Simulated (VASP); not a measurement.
Input for VASP

**INCAR**
```
# general
SYSTEM  = Ni3Fe
PREC    = Accurate
ENCUT   = 480
LREAL   = F
LASPH   = T

# electronic loop
EDIFF   = 1E-7
NELM    = 100
ALGO    = Normal
LMAXMIX = 4

# smearing
ISMEAR  = 1
SIGMA   = 0.1

# functional
GGA     = PE

# spin
ISPIN   = 2
MAGMOM  = 2.9 3*0.6

# ions
ISIF    = 2

# output
LWAVE   = F
LCHARG  = F
LORBIT  = 10
```

File KPOINTS:
```
Automatic mesh
0
Gamma
8 8 8
0 0 0
```

**POSCAR**
```
Ni3Fe
3.5402540
  0.9999999099   0.0000000000   0.0000000000
  0.0000000000   0.9999999099  -0.0024999998
  0.0000000000  -0.0024999998   0.9999999099
Fe Ni
1 3
Cart
  0.0000000000   0.0000000000   0.0000000000
  0.0000000000   0.4987499551   0.4987499551
  0.4999999550  -0.0012499999   0.4999999550
  0.4999999550   0.4999999550  -0.0012499999
```

POTCAR, in this order: Fe Ni (PBE.64 set). Program: vasp_std.

**Question.** Write an equivalent input for Quantum ESPRESSO's pw.x.

**Answer.** One equivalent input (not run):
```
&CONTROL
  calculation = 'scf'
  pseudo_dir = './pseudo'
  outdir = './out'
  tprnfor = .true.
  tstress = .true.
/
&SYSTEM
  ibrav = 0
  nat = 4
  ntyp = 2
  ecutwfc = 98
  occupations = 'smearing'
  smearing = 'methfessel-paxton'
  degauss = 0.00735
  input_dft = 'pbe'
  nspin = 2
  starting_magnetization(1) = 0.29
  starting_magnetization(2) = 0.06
/
&ELECTRONS
  conv_thr = 7.3e-09
  electron_maxstep = 100
/
ATOMIC_SPECIES
  Fe 55.845 Fe.upf
  Ni 58.693 Ni.upf
CELL_PARAMETERS angstrom
     3.5402537    0.0000000    0.0000000
     0.0000000    3.5402537   -0.0088506
     0.0000000   -0.0088506    3.5402537
ATOMIC_POSITIONS crystal
  Fe   0.0000000  0.0000000  0.0000000
  Ni   0.0000000  0.5000000  0.5000000
  Ni   0.5000000  0.0000000  0.5000000
  Ni   0.5000000  0.5000000  0.0000000
K_POINTS automatic
  8 8 8 0 0 0
```
Limits of the translation: the potentials are each code's own (VASP's PAW set, PseudoDojo norm-conserving files in pw.x), so ENCUT and ecutwfc are chosen apart and not converted; conv_thr bounds pw.x's estimated SCF error, while EDIFF bounds the energy change between steps; starting_magnetization is a fraction of the valence charge and MAGMOM a moment in μB, so they match only roughly.

The compound is Ni3Fe in the L1_2 structure. This cell was strained or had an atom moved on purpose.
